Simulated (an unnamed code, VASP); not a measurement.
# Te2Mo (2H-MoTe2 3 layers, 2H (AA')): VASP beside the unnamed code

Aim: how closely do two programs agree when they are given the same cell, functional and k mesh? Of the first pair: The structure shown is the start of the unnamed-code relaxation below; VASP solves that cell, so the two are compared at the walk's first step.

Calculated with the unnamed code; plane waves, with VASP 6.6.1 beside it; PBE with D3(BJ).

## 1. The structure

The cell holds 9 atoms: 6 Te and 3 Mo. Its edges and angles: a = 3.550 Å, b = 3.550 Å, c = 66.822 Å, α = 90.0°, β = 90.0°, γ = 120.0°. Vacuum lies along c.

## 2. The unnamed code: relaxation, PBE with D3(BJ)

The unnamed code runs on its default PAW (the set named soft_2) files.

The two programs are compared at the cell with which this relaxation starts, whose forces are those of its first step.

Contents of input.yaml:

```yaml
crystal:
  lattice:
    - [3.55, 0.0, 0.0]
    - [-1.775, 3.0743901834, 0.0]
    - [0.0, 0.0, 66.8223078927]
  atoms:
    - { symbol: Te, position: [0.3333333333, 0.6666666667, 0.365895773] }
    - { symbol: Mo, position: [0.0, 0.0, 0.3941356135] }
    - { symbol: Te, position: [0.3333333333, 0.6666666667, 0.422375454] }
    - { symbol: Te, position: [0.0, 0.0, 0.4717601595] }
    - { symbol: Mo, position: [0.3333333333, 0.6666666667, 0.5] }
    - { symbol: Te, position: [0.0, 0.0, 0.5282398405] }
    - { symbol: Te, position: [0.3333333333, 0.6666666667, 0.577624546] }
    - { symbol: Mo, position: [0.0, 0.0, 0.6058643865] }
    - { symbol: Te, position: [0.3333333333, 0.6666666667, 0.634104227] }
  periodic: [true, true, false]
kpoints:
  mp_grid: { grid: [12, 12, 1] }
hamiltonian:
  xc: pbe
  dispersion: d3bj
scf:
  occupations: { method: fermi_dirac, width: 0.05 }
  convergence: { dr2_threshold: 1.0e-09 }
relax:
  f_tol: 0.004
  max_steps: 90
  cell: {}
output:
  write_potential: true
  write_density: true
  volumetric_format: npy
```

On the command line:

```sh
$ dft run input.yaml --threads 4 --pin off --max-ram 16384MiB --backend cpu --events-out ev --progress --plain --runs-dir out
```

Numbers of over 12 decimals in the logs are rounded to 6 here.

The log of the run:

```text
Warning: relax.cell: scf.convergence.dr2_threshold = 1e-9 eV is looser than the 1.15435632303e-10 eV advised for a relaxation that steers and ends on the stress (1e-10 eV for each atom of the cell: 9, times the square of relax.cell.stress_2d_tol = 0.05 N/m over 27.9 Å (the atoms' height at the walk's start and 5 Å past either face), 1.791e-2 GPa, over a crystal's default 0.05). What an SCF threshold leaves in a stress goes as its square root, and in the free energy as the threshold itself, and one threshold admits the most on a small cell: [figures from the program's tests cut] Set scf.convergence.dr2_threshold to 1.15435632303e-10 eV or tighter. [rest of the remark cut]
Engine: dft, aarch64-unknown-linux-gnu
Pseudopotentials: kind: paw
Pseudopotential: Te, paw, valence charge 16, recommended cutoff 420 eV (normal), Te.paw
Pseudopotential: Mo, paw, valence charge 14, recommended cutoff 420 eV (normal), Mo.paw
Functional definition: PBE
  parameter kappa = 0.804
  parameter beta = 0.066725
  exchange = pbe_x(kappa = kappa, mu = beta*pi^2/3)
  correlation = pbe_c(beta = beta)
Crystal: 9 atoms, lattice volume = 729.304 Å³
Basis set: ecut = 420 eV, 14101 PW (Γ), exchange–correlation on 48×48×900 points (8 copies of the dense FFT grid, shifted against one another)
Bands: 83, of which v1, the nominal top of the filled ones, is band 69 counted from 1 (68 counted from 0)
Symmetry: 12 space group operations
Space group: P-6m2 (ITA 187), of the structure as read, at distance tolerance 9.0e-5 Å
k-points: 19 of 144 (time reversal used)
Non-local potential: Te, projectors of the file, l = 0: 2, l = 1: 2, l = 2: 2, l = 3: 2
Non-local potential: Mo, projectors of the file, l = 0: 3, l = 1: 2, l = 2: 2, l = 3: 1
PAW form: soft (Blöchl's): semilocal exchange-correlation on the pseudo side does not see the compensation charge
PAW one-centre angular grid: Te, 590 points (default); XC on 64 Gauss nodes
PAW one-centre angular grid: Mo, 590 points (default); XC on 64 Gauss nodes
Initial density: superposition of atomic densities (neutral atoms: chi_scale 0, normalization atom), corrected by the library's trained network
Initial wavefunctions: pseudopotential atomic-orbital guess
Functional: x = pbe(κ = 0.804, μ = 0.219515), c = pbe(β = 0.066725)
SCF iter   1: F=—  HF=-56754.172280 eV  |F-HF|=—  |Δ(HF+E_count)|=         —  Δρ=2.60e-3  dr2=1.44e-1  ethr=1.77e-3  ⟨swp⟩=15.9  Hψ=9717  notcnv=0  defer=8
preconditioner: auto → Resta (q_TF=auto, 2.067 Å⁻¹)  ε∞=3.2  [insulator: Δε(μ)=0.756 eV  Ē_g=6.852 eV  σ=0.050 eV  W_gap=1.00  n_scr=84 (ndim 8)  ℏωp=10.1 eV  f_vac=0.674  D(μ)=0.00/eV (n_scr^D=0)  ε∞_Penn≈3.2  vacuum switching on, ρ_ref=3.4e-3 e/Å³]
SCF iter   2: F=—  HF=-56754.203140 eV  |F-HF|=—  |Δ(HF+E_count)|=   3.09e-2  Δρ=2.07e-3  dr2=3.30e-1  ethr=1.04e-4  ⟨swp⟩=3.9  Hψ=3400  notcnv=0  defer=58
SCF iter   3: F=—  HF=-56754.184314 eV  |F-HF|=—  |Δ(HF+E_count)|=   1.88e-2  Δρ=1.12e-3  dr2=9.61e-3  ethr=1.04e-4  ⟨swp⟩=3.6  Hψ=2574  notcnv=0  defer=55
SCF iter   4: F=—  HF=-56754.190604 eV  |F-HF|=—  |Δ(HF+E_count)|=   6.29e-3  Δρ=1.04e-3  dr2=3.19e-2  ethr=6.96e-6  ⟨swp⟩=3.1  Hψ=2730  notcnv=0  defer=51
SCF iter   5: F=—  HF=-56754.187998 eV  |F-HF|=—  |Δ(HF+E_count)|=   2.61e-3  Δρ=9.02e-5  dr2=6.29e-5  ethr=6.96e-6  ⟨swp⟩=2.9  Hψ=2171  notcnv=0  defer=51
SCF iter   6: F=—  HF=-56754.188004 eV  |F-HF|=—  |Δ(HF+E_count)|=   6.34e-6  Δρ=3.94e-5  dr2=1.38e-5  ethr=4.56e-8  ⟨swp⟩=4.0  Hψ=3688  notcnv=0  defer=51
SCF iter   7: F=—  HF=-56754.188022 eV  |F-HF|=—  |Δ(HF+E_count)|=   1.79e-5  Δρ=5.30e-5  dr2=7.72e-5  ethr=9.97e-9  ⟨swp⟩=3.1  Hψ=3350  notcnv=0  defer=51  recentre
SCF iter   8: F=—  HF=-56754.188018 eV  |F-HF|=—  |Δ(HF+E_count)|=   4.45e-6  Δρ=1.19e-5  dr2=2.00e-6  ethr=9.97e-9  ⟨swp⟩=3.0  Hψ=2562  notcnv=0  defer=51
SCF iter   9: F=—  HF=-56754.188133 eV  |F-HF|=—  |Δ(HF+E_count)|=   1.15e-4  Δρ=3.05e-6  dr2=1.03e-7  ethr=1.45e-9  ⟨swp⟩=3.2  Hψ=3193  notcnv=0  defer=51
SCF iter  10: F=—  HF=-56754.188133 eV  |F-HF|=—  |Δ(HF+E_count)|=   5.50e-8  Δρ=1.11e-6  dr2=1.02e-8  ethr=7.48e-11  ⟨swp⟩=3.1  Hψ=2670  notcnv=0  defer=51
SCF iter  11: F=—  HF=-56754.188133 eV  |F-HF|=—  |Δ(HF+E_count)|=   2.86e-8  Δρ=2.71e-7  dr2=1.16e-9  ethr=7.39e-12  ⟨swp⟩=3.3  Hψ=2850  notcnv=0  defer=51
SCF iter  12: F=—  HF=-56754.188133 eV  |F-HF|=—  |Δ(HF+E_count)|=   4.34e-9  Δρ=2.00e-7  dr2=5.01e-9  ethr=1.00e-12  ⟨swp⟩=11.9  Hψ=10602  notcnv=0  recentre
[...]
dispersion: the relaxed geometry stands within reach of a switch of an atom's C6, across which e_disp changes (each atom's share, over what another start of this relaxation can change, counted as every distance, over a cell that relax.cell.fix or crystal.periodic holds in part: site 1 (Mo), some 0.19 eV, crossed with farther neighbours; site 4 (Mo), some 0.22 eV, crossed with farther neighbours; site 7 (Mo), some 0.19 eV, crossed with farther neighbours; some 0.60 eV in sum): a start on the other side of the switch can end at another minimum, lower or higher, and the walk did not compare the two: [rest of the remark cut]
SCF converged after 7 iterations
Free energy (F): -56754.537122 eV
Harris-Foulkes:  -56754.537122 eV  (|F-HF|=8.00e-10)
Internal energy: -56754.537071 eV  (E = F + TS)
E sigma→0 (E₀):  -56754.537097 eV
Entropy (-TS):   -0.000051 eV (-0.006 meV/atom)
Fermi energy:    -4.279977 eV
--- Per-component energies (eV) ---
  E_band       = -4083.422150
  E_kinetic    = 2415.064348
  E_local      = -1635055.593605  (includes V_loc(G=0)·N_el)
  E_nonlocal   = -1428.957279
  E_hartree    = 817008.996178
  E_xc         = -1299.346050
  E_vxc        = -1316.325945  (∫ρ·V_xc dr)
  E_paw        = -37580.931365  (= ΣΔE_a)
  E_vpaw       = -2715.597033  (= ΣTr[D̂ρ^β])
  E_aug_tail   = -0.000893  (compensation charges beyond the density's cutoff)
  E_ewald      = 799190.737433
  E_disp       = -4.505838  (pairwise vdW)
  E_smearing   = -0.000051  (= −TS)
  E_closure    = 0.000000  (closes the sum)
  Σ components = -56754.537122   (vs F -56754.537122, Δ=0.00e0)
--- Forces (eV/Å), atoms counted from 1 ---
  atom   1  Te     0.00000000     0.00000000     0.00029285
  atom   2  Mo     0.00000000    -0.00000000     0.00003847
  atom   3  Te    -0.00000000     0.00000000    -0.00048929
  atom   4  Te     0.00000000    -0.00000000     0.00127971
  atom   5  Mo    -0.00000000     0.00000000     0.00000000
  atom   6  Te     0.00000000    -0.00000000    -0.00127971
  atom   7  Te    -0.00000000     0.00000000     0.00048929
  atom   8  Mo     0.00000000    -0.00000000    -0.00003847
  atom   9  Te    -0.00000000     0.00000000    -0.00029285
  max |Σ_I F_I| component: 2.31e-17 eV/Å
--- 2D stress c σ (N/m, compression-positive) ---
        0.008938       0.000000      -0.000000
       -0.000000       0.008938      -0.000000
       -0.000000      -0.000000       0.000000
  P = ½ c Tr σ = 0.0089 N/m
--- Band table (eV; the first three rows and the last of 19) ---
  k-point 0: bands = [... 65 lower, -5.6344, -5.6074, -4.7140, -4.6426, -1.7454, -1.7454, -1.6868, -1.6868, ... 10 higher]
  k-point 1: bands = [... 65 lower, -5.5315, -5.5159, -4.7271, -4.6896, -2.1161, -2.0793, -2.0038, -1.9496, ... 10 higher]
  k-point 2: bands = [... 65 lower, -5.5582, -5.5422, -5.0946, -4.9903, -2.8402, -2.7643, -2.6503, -2.5685, ... 10 higher]
  k-point 18: bands = [... 65 lower, -6.5538, -4.9715, -4.8617, -4.7490, -3.6340, -3.6289, -3.6228, -3.4851, ... 10 higher]
  the weakly bound empty levels are not read free of the cell's end (no_gap_told)
--- Relaxed structure (7 steps of the walk, 6 accepted, 1 SCFs on fresh bases) ---
  F+E_penalty+E_count = -56754.53712229 eV   max|allowed force component| = 1.280e-3 eV/Å   (the final SCF, on the basis selected at the relaxed cell)
  cell:  # Å, volume = 708.5213 Å³
    - [3.499052, -2.828177422611108e-18, 0]
    - [-1.749526, 3.030268, 0]
    - [0, 0, 66.8223078927]
  atoms:
    - { symbol: Te, position: [0.333333, 0.666667, 0.370293] }
    - { symbol: Mo, position: [-1.164902408280021e-18, -2.1701890401338503e-17, 0.397480] }
    - { symbol: Te, position: [0.333333, 0.666667, 0.424698] }
    - { symbol: Te, position: [-3.6814830201347477e-19, -2.17018904013385e-17, 0.472817] }
    - { symbol: Mo, position: [0.333333, 0.666667, 0.500000] }
    - { symbol: Te, position: [3.6814830201343933e-19, -2.1701890401338503e-17, 0.527183] }
    - { symbol: Te, position: [0.333333, 0.666667, 0.575302] }
    - { symbol: Mo, position: [1.164902408280041e-18, -2.17018904013385e-17, 0.602520] }
    - { symbol: Te, position: [0.333333, 0.666667, 0.629707] }
```

Wall time 5.1 min (4 threads of Arm Neoverse V2, shared host); peak memory 2 GiB.

## 3. VASP: single point, PBE with D3(BJ), start cell, pair 1

The same cell, functional, mesh and smearing now go to VASP, with its own data sets.

Lines of VASP's logs that name or quote its potential files are left out.

Contents of INCAR:

```
SYSTEM = Te2Mo
PREC = Accurate
ENCUT = 400
EDIFF = 1E-06
NELM = 120
ISMEAR = -1
SIGMA = 0.05
LREAL = .FALSE.
ALGO = Normal
GGA = PE
IVDW = 12
NBANDS = 48
LASPH = .TRUE.
LORBIT = 11
LWAVE = .FALSE.
LCHARG = .FALSE.
ISIF = 2
LDIPOL = .TRUE.
IDIPOL = 3
DIPOL = 0.5 0.5 0.5
LVHAR = .TRUE.
GGA_COMPAT = .FALSE.
EFERMI = MIDGAP
NELMDL = -8
KPAR = 2
```

Contents of POSCAR:

```
Te2Mo
1.0
    3.5500000000      0.0000000000      0.0000000000
   -1.7750000000      3.0743900000      0.0000000000
    0.0000000000      0.0000000000     66.8223080000
Te Mo
6 3
Direct
    0.3333333333      0.6666666667      0.3658957724
    0.3333333333      0.6666666667      0.4223754588
    0.0000000000      0.0000000000      0.4717601643
    0.0000000000      0.0000000000      0.5282398357
    0.3333333333      0.6666666667      0.5776245412
    0.3333333333      0.6666666667      0.6341042276
    0.0000000000      0.0000000000      0.3941356081
    0.3333333333      0.6666666667      0.5000000000
    0.0000000000      0.0000000000      0.6058643919
```

Contents of KPOINTS:

```
Automatic mesh
0
Gamma
12 12 1
0 0 0
```

Potentials, in the order of the species: Te and Mo_sv (PBE family, release 64).

On the command line:

```sh
$ mpirun -np 2 vasp_std
```

The log of the run:

```text
[banner, memory and clock lines left out]
running    2 mpi-ranks, on    1 nodes
 distrk:  each k-point on    1 cores,    2 groups
 distr:  one band on    1 cores,    1 groups

 POSCAR found type information on POSCAR TeMo
 POSCAR found :  2 types and       9 ions
 LDA part: xc-table for (Slater+PW92), standard interpolation
|                                                                             |
|           W    W    AA    RRRRR   N    N  II  N    N   GGGG   !!!           |
|           W    W   A  A   R    R  NN   N  II  NN   N  G    G  !!!           |
|           W    W  A    A  R    R  N N  N  II  N N  N  G       !!!           |
|           W WW W  AAAAAA  RRRRR   N  N N  II  N  N N  G  GGG   !            |
|           WW  WW  A    A  R   R   N   NN  II  N   NN  G    G                |
|           W    W  A    A  R    R  N    N  II  N    N   GGGG   !!!           |
|                                                                             |
|     One of the lattice vectors is very long (>50 A), but AMIN is rather     |
|     large. This can spoil convergence since charge sloshing might occur     |
|     along the long lattice vector. If problems with convergence are         |
|     observed, try to decrease AMIN to a smaller value (e.g. 0.01).          |
|     Note: This warning only applies if the self-consistency cycle is        |
|     used.                                                                   |
|                                                                             |

 POSCAR, INCAR and KPOINTS ok, starting setup
 FFT: planning ... GRIDC
 FFT: planning ... GRID_SOFT
 FFT: planning ... GRID
 WAVECAR not read
 entering main loop
       N       E                     dE             d eps       ncg     rms          rms(c)
DAV:   1     0.505232542434E+03    0.50523E+03   -0.32844E+04  2432   0.101E+03
DAV:   2    -0.829758216476E+01   -0.51353E+03   -0.50225E+03  2416   0.241E+02
DAV:   3    -0.539009220963E+02   -0.45603E+02   -0.44677E+02  2304   0.633E+01
DAV:   4    -0.559387522397E+02   -0.20378E+01   -0.20075E+01  2696   0.125E+01
DAV:   5    -0.559932649433E+02   -0.54513E-01   -0.54196E-01  2536   0.216E+00
DAV:   6    -0.559950403092E+02   -0.17754E-02   -0.17710E-02  2792   0.341E-01
DAV:   7    -0.559950749199E+02   -0.34611E-04   -0.34585E-04  2560   0.524E-02
DAV:   8    -0.559950760805E+02   -0.11606E-05   -0.11590E-05  2344   0.840E-03    0.234E+01
DAV:   9    -0.549366676749E+02    0.10584E+01   -0.14797E+01  2040   0.160E+01    0.110E+01
DAV:  10    -0.550198516670E+02   -0.83184E-01   -0.15500E+01  2048   0.151E+01    0.891E+00
DAV:  11    -0.538466702986E+02    0.11732E+01   -0.34659E+00  2112   0.721E+00    0.408E+00
DAV:  12    -0.538583616534E+02   -0.11691E-01   -0.96001E-01  2312   0.358E+00    0.200E+00
DAV:  13    -0.538161240318E+02    0.42238E-01   -0.17152E-01  2152   0.177E+00    0.552E-01
DAV:  14    -0.538166615346E+02   -0.53750E-03   -0.12319E-02  2488   0.423E-01    0.393E-01
[...]
DAV:  24    -0.538163198849E+02   -0.51566E-04   -0.19533E-06  1472   0.376E-03    0.389E-03
DAV:  25    -0.538163397701E+02   -0.19885E-04   -0.72209E-07  1368   0.229E-03    0.188E-03
DAV:  26    -0.538163652757E+02   -0.25506E-04   -0.94294E-07  1384   0.288E-03    0.314E-03
DAV:  27    -0.538163721956E+02   -0.69199E-05   -0.16368E-07  1176   0.114E-03    0.247E-03
DAV:  28    -0.538163736993E+02   -0.15037E-05   -0.26983E-08  1032   0.667E-04    0.169E-03
DAV:  29    -0.538163769914E+02   -0.32921E-05   -0.32556E-08  1056   0.765E-04    0.772E-04
DAV:  30    -0.538163800896E+02   -0.30982E-05   -0.63543E-08  1184   0.659E-04    0.347E-04
DAV:  31    -0.538163802712E+02   -0.18155E-06    0.10246E-09  1008   0.299E-04
   1 F= -.58073000E+02 E0= -.58072970E+02  d E =-.601017E-04
```

Hardware: 2 MPI ranks of AMD EPYC 9R45 (Zen 5), shared host.

From OUTCAR (step 3):

```text
ion  position               nearest neighbor table
   1  0.333  0.667  0.366-   7 2.79   7 2.79   7 2.79
   2  0.333  0.667  0.422-   7 2.79   7 2.79   7 2.79
   3  0.000  0.000  0.472-   8 2.79   8 2.79   8 2.79
   4  0.000  0.000  0.528-   8 2.79   8 2.79   8 2.79
   5  0.333  0.667  0.578-   9 2.79   9 2.79   9 2.79
   6  0.333  0.667  0.634-   9 2.79   9 2.79   9 2.79
   7  0.000  0.000  0.394-   1 2.79   1 2.79   1 2.79   2 2.79   2 2.79   2 2.79
   8  0.333  0.667  0.500-   3 2.79   4 2.79   3 2.79   4 2.79   3 2.79   4 2.79
   9  0.000  0.000  0.606-   6 2.79   6 2.79   6 2.79   5 2.79   5 2.79   5 2.79

  LATTYP: Found a hexagonal cell.
 ALAT       =     3.5500000000
 C/A-ratio  =    18.8231853521

 Subroutine GETGRP returns: Found 12 space group operations
 (whereof 12 operations were pure point group operations)

The static configuration has the point symmetry D_3h.

 Found     19 irreducible k-points:

   k-points           NKPTS =     19   k-points in BZ     NKDIM =     19   number of bands    NBANDS=     48

   dimension x,y,z NGX =    24 NGY =   24 NGZ =  448
   dimension x,y,z NGXF=    48 NGYF=   48 NGZF=  896

   ENCUT  =  400.0 eV  29.40 Ry    5.42 a.u.   5.79  5.79108.97*2*pi/ulx,y,z

   NELECT =      78.0000    total number of electrons

 k-points in reciprocal lattice and weights: Automatic mesh
   0.00000000  0.00000000  0.00000000       0.007
   0.08333333  0.00000000  0.00000000       0.042
   0.16666667 -0.00000000  0.00000000       0.042
   0.25000000 -0.00000000  0.00000000       0.042
   0.33333333 -0.00000000  0.00000000       0.042
   0.41666667  0.00000000  0.00000000       0.042
   0.50000000 -0.00000000  0.00000000       0.021
   0.08333333  0.08333333  0.00000000       0.042
   0.16666667  0.08333333  0.00000000       0.083
[...]
0.33333333  0.25000000  0.00000000       0.083
   0.33333333  0.33333333  0.00000000       0.014

 dipolmoment           0.000000      0.000000     -0.000000 electrons x Angstroem

 average (electrostatic) potential at core
       1 -95.0083       2 -95.0296       3 -95.0363       4 -95.0363       5 -95.0296
       6 -95.0083       7 -82.3680       8 -82.3668       9 -82.3680

 E-fermi :  -0.3787

 k-point     1 :       0.0000    0.0000    0.0000
  band No.  band energies     occupation
    ...
     35      -1.5290      2.00000
     36      -1.5171      2.00000
     37      -1.5171      2.00000
     38      -0.9314      1.99997
     39      -0.8298      1.99976
     40       2.0301      0.00000
     41       2.0301      0.00000
     42       2.0741      0.00000
     43       2.0741      0.00000
     44       2.1639      0.00000
    ...

 k-point     2 :       0.0833    0.0000    0.0000
  band No.  band energies     occupation
    ...
     35      -1.5925      2.00000
     36      -1.5049      2.00000
     37      -1.4995      2.00000
     38      -0.8924      1.99993
     39      -0.8920      1.99993
     40       1.6713      0.00000
     41       1.6927      0.00000
     42       1.7536      0.00000
     43       1.7695      0.00000
     44       1.8371      0.00000
    ...

 k-point     3 :       0.1667   -0.0000    0.0000
  band No.  band energies     occupation
    ...
     35      -1.7955      2.00000
     36      -1.5824      2.00000
     37      -1.5486      2.00000
     38      -1.1804      2.00000
     39      -1.1422      2.00000
     40       0.9154      0.00000
     41       0.9958      0.00000
     42       1.1042      0.00000
     43       1.2047      0.00000
     44       1.2878      0.00000
    ...

 Edisp (eV)   -4.25662

  Total      -7.51984    -7.51984   -12.83100     0.00000    -0.00000     0.00000
  in kB     -16.52002   -16.52002   -28.18787     0.00000    -0.00000     0.00000
  external pressure =      -20.41 kB  Pullay stress =        0.00 kB

  energy-cutoff  :      400.00
  volume of cell :      729.30
      direct lattice vectors                 reciprocal lattice vectors
     3.550000000  0.000000000  0.000000000     0.281690141  0.162633888  0.000000000
    -1.775000000  3.074390000  0.000000000     0.000000000  0.325267777  0.000000000
     0.000000000  0.000000000 66.822308000     0.000000000  0.000000000  0.014965062

 POSITION                                       TOTAL-FORCE (eV/Angst)
 -----------------------------------------------------------------------------------
     -0.00000      2.04959     24.45000         0.000000     -0.000000      1.068120
     -0.00000      2.04959     28.22410        -0.000000     -0.000000     -0.983605
      0.00000      0.00000     31.52410         0.000000     -0.000000      1.007533
      0.00000      0.00000     35.29820         0.000000     -0.000000     -1.007533
     -0.00000      2.04959     38.59821        -0.000000     -0.000000      0.983605
     -0.00000      2.04959     42.37231        -0.000000      0.000000     -1.068120
      0.00000      0.00000     26.33705         0.000000     -0.000000     -0.017169
     -0.00000      2.04959     33.41115        -0.000000      0.000000     -0.000000
      0.00000      0.00000     40.48526        -0.000000     -0.000000      0.017169
 -----------------------------------------------------------------------------------
    total drift:                                0.000001     -0.000003     -0.000000

  FREE ENERGIE OF THE ION-ELECTRON SYSTEM (eV)
  ---------------------------------------------------
  free  energy   TOTEN  =       -58.0729997197 eV

  energy  without entropy=      -58.0729396180  energy(sigma->0) =      -58.07296967

 vacuum level on the upper side and lower side of the slab         3.946         3.946

 total charge
# of ion       s       p       d       tot
------------------------------------------
    1        1.385   1.949   0.052   3.386
    2        1.388   1.943   0.055   3.386
    3        1.388   1.942   0.055   3.385
    4        1.388   1.942   0.055   3.385
    5        1.388   1.943   0.055   3.386
    6        1.385   1.949   0.052   3.386
    7        2.238   6.126   3.891  12.256
    8        2.239   6.125   3.893  12.258
    9        2.238   6.126   3.891  12.256
--------------------------------------------------
tot         15.035  30.044  12.003  57.082

[... 3 further parts left out ...]
```

[end of part 1 of 2]

[Lines on the potential files, build, host, timing and source positions are cut from VASP's logs without a mark.]

[Logs are printed without paths, hosts, clocks, repeated set-up lines and the standing remarks that a program may print on its own settings, such as how far it seeks lower states.]

[Hosts, paths, dates, database ids (printed as entryN), source tags and the programs' standing remarks are cut or masked in the printed files.]

[VASP runs that did not converge can be left out without a line of their own.]
